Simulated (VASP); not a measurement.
These are PBEsol GGA, VASP's PBE PAW potentials (set 64) (plane waves; VASP) values and carry that method's errors.

VASP ran on this input.

**POSCAR**
```
Tm2SO2
1
    3.5969780000     0.0000000000     0.0000000000
   -1.7984890000     3.1150740000     0.0000000000
    0.0000000000     0.0000000000     6.2685250000
Tm S O
2 1 2
Direct
  0.3333330000   0.6666670000   0.2818000000
  0.6666670000   0.3333330000   0.7182000000
  0.0000000000   0.0000000000   0.0000000000
  0.3333330000   0.6666670000   0.6290000000
  0.6666670000   0.3333330000   0.3710000000
```

### KPOINTS
```
Automatic mesh
0
Gamma
7 7 4
0 0 0
```

### INCAR
```
SYSTEM=Tm2SO2
PREC=Accurate; ENCUT=400; LREAL=.FALSE.
LASPH=.TRUE.
EDIFF=1E-6; NELM=100; ALGO=Normal
LMAXMIX=6
ISMEAR=-1; SIGMA=0.1
GGA=PS
MAGMOM=2*2.0 3*0.0
ISPIN=2
ISIF=2
LWAVE=.FALSE.; LCHARG=.FALSE.; LORBIT=11
```

POTCAR, in this order: Tm S O (PBE.64 set). Program: vasp_std.

At this cut-off the stress carries a Pulay error, which pulls relaxed volumes low. The moments were started parallel, and other spin orders were not tried in this run.

Task: Predict the energy per atom (σ→0), cell moment, pressure, largest force, band gap (on the k-mesh).

Result: 
The energy per atom (σ→0) comes out as -7509 meV/atom, the cell moment is 3.97 μB and the band gap (on the k-mesh) is none (metal, semimetal or under 0.01 eV). The pressure is 11.59 GPa and the largest force is 0.653 eV/Å.

### OSZICAR
```
...
DAV:  72    -0.377621964901E+02    0.45826E-04   -0.21238E-05  7128   0.668E-02    0.153E+00
DAV:  73    -0.377621188356E+02    0.77655E-04   -0.39674E-05  7336   0.122E-01    0.120E+00
DAV:  74    -0.377620355316E+02    0.83304E-04   -0.99582E-05  6848   0.120E-01    0.755E-01
DAV:  75    -0.377620077857E+02    0.27746E-04   -0.79917E-05  7784   0.100E-01    0.426E-01
DAV:  76    -0.377619974405E+02    0.10345E-04   -0.56742E-05  7136   0.115E-01    0.972E-02
DAV:  77    -0.377620002744E+02   -0.28338E-05   -0.30331E-05  7288   0.566E-02    0.566E-02
DAV:  78    -0.377620005222E+02   -0.24786E-06   -0.19620E-06  3832   0.226E-02
   1 F= -.37762001E+02 E0= -.37544131E+02  d E =-.435739E+00  mag=     3.9749
```

The structure comes from a measured Tm2SO2 entry of the Crystallography Open Database, whose conditions weren't checked. Its lattice was then scaled by 0.98, which makes the volume 5.9 % smaller, and the cell was not relaxed, so the pressure is that of a compressed crystal. The missing gap is a failure of the semilocal functional without a U, which leaves partly filled 4f bands at the Fermi level; real Tm2SO2 is an insulator.
